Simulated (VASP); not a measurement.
Here is the system:

```xyz
2
Lattice="0.0000 3.3262 3.3262 3.3262 0.0000 3.3262 3.3262 3.3262 0.0000" Properties=species:S:1:pos:R:3 pbc="T T T"
Sn     0.0000     0.0000     0.0000
Sn     1.6631     1.6631     1.6631
```

Computed with PBE GGA, VASP's PBE PAW potentials (set 64) (plane waves; VASP). Settings: 480 eV cut-off, 10×10×10 Γ-centred mesh, first-order Methfessel-Paxton smearing of 0.10 eV, potentials Sn_d.

Energy and stress use the plane-wave basis of the starting cell.

### Question
The ions, cell shape and volume at an external pressure of 10.0 GPa are relaxed. Predict the relaxed structure.

### Answer

```xyz
2
Lattice="0.0000 3.1323 3.1323 3.1323 0.0000 3.1323 3.1323 3.1323 0.0000" Properties=species:S:1:pos:R:3 pbc="T T T"
Sn     0.0000     0.0000     0.0000
Sn     1.5661     1.5661     1.5661
```
Space group Fd-3m (227), at a tolerance of 0.03 Å.

### Question
How do energy and volume change from the first to the last step?

### Answer
The energy (σ→0) changes by +158.6 meV/atom and the volume by -16.5 %, in 7 ionic steps.

The solid is Sn in the diamond structure, grey tin, stable below 13 °C at ambient pressure. This run relaxes it under an external pressure of 10 GPa, where the structure is hypothetical: real tin takes denser, metallic structures there. Symmetry was kept, so distortions that lower it aren't found.
